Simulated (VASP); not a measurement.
OSZICAR of a VASP run on Li2O (antifluorite):

File OSZICAR:
```
       N       E                     dE             d eps       ncg     rms          rms(c)
DAV:   1     0.394716230906E+02    0.39472E+02   -0.61577E+03   580   0.128E+03
DAV:   2    -0.114570317655E+02   -0.50929E+02   -0.48219E+02   732   0.223E+02
DAV:   3    -0.157737471791E+02   -0.43167E+01   -0.42991E+01   926   0.572E+01
DAV:   4    -0.158749315928E+02   -0.10118E+00   -0.10108E+00   808   0.769E+00
DAV:   5    -0.158753376302E+02   -0.40604E-03   -0.40603E-03   796   0.588E-01    0.699E+00
DAV:   6    -0.143498484923E+02    0.15255E+01   -0.87728E+00   582   0.185E+01    0.294E+00
DAV:   7    -0.143058553694E+02    0.43993E-01   -0.26095E-01   652   0.426E+00    0.146E+00
DAV:   8    -0.143040375304E+02    0.18178E-02   -0.65286E-02   636   0.321E+00    0.358E-01
DAV:   9    -0.143031059919E+02    0.93154E-03   -0.93373E-03   770   0.882E-01    0.121E-01
DAV:  10    -0.143038079864E+02   -0.70199E-03   -0.16460E-03   626   0.355E-01    0.972E-02
DAV:  11    -0.143037212522E+02    0.86734E-04   -0.22918E-04   712   0.173E-01    0.147E-02
DAV:  12    -0.143037236879E+02   -0.24357E-05   -0.19230E-05   712   0.415E-02    0.333E-03
DAV:  13    -0.143037245381E+02   -0.85014E-06   -0.28944E-06   682   0.159E-02    0.114E-03
DAV:  14    -0.143037245396E+02   -0.15025E-08   -0.87356E-08   726   0.334E-03
   1 F= -.14303725E+02 E0= -.14303725E+02  d E =-.732153E-13
```

Problem. Which electronic solver shows in the log?

Solution. It is blocked Davidson (ALGO = Normal, or the opening steps of other solvers). The INCAR had ALGO = Normal.

Problem. Can the final energy be trusted as converged?

Solution. Self-consistency was reached. It stopped with EDIFF = 1E-7, NELM = 100 (AM05 GGA, plane waves, VASP's PBE PAW potentials (set 64)).

The compound is Li2O in the antifluorite structure. This cell is one point of a volume scan, at 1.06 of the reference volume.
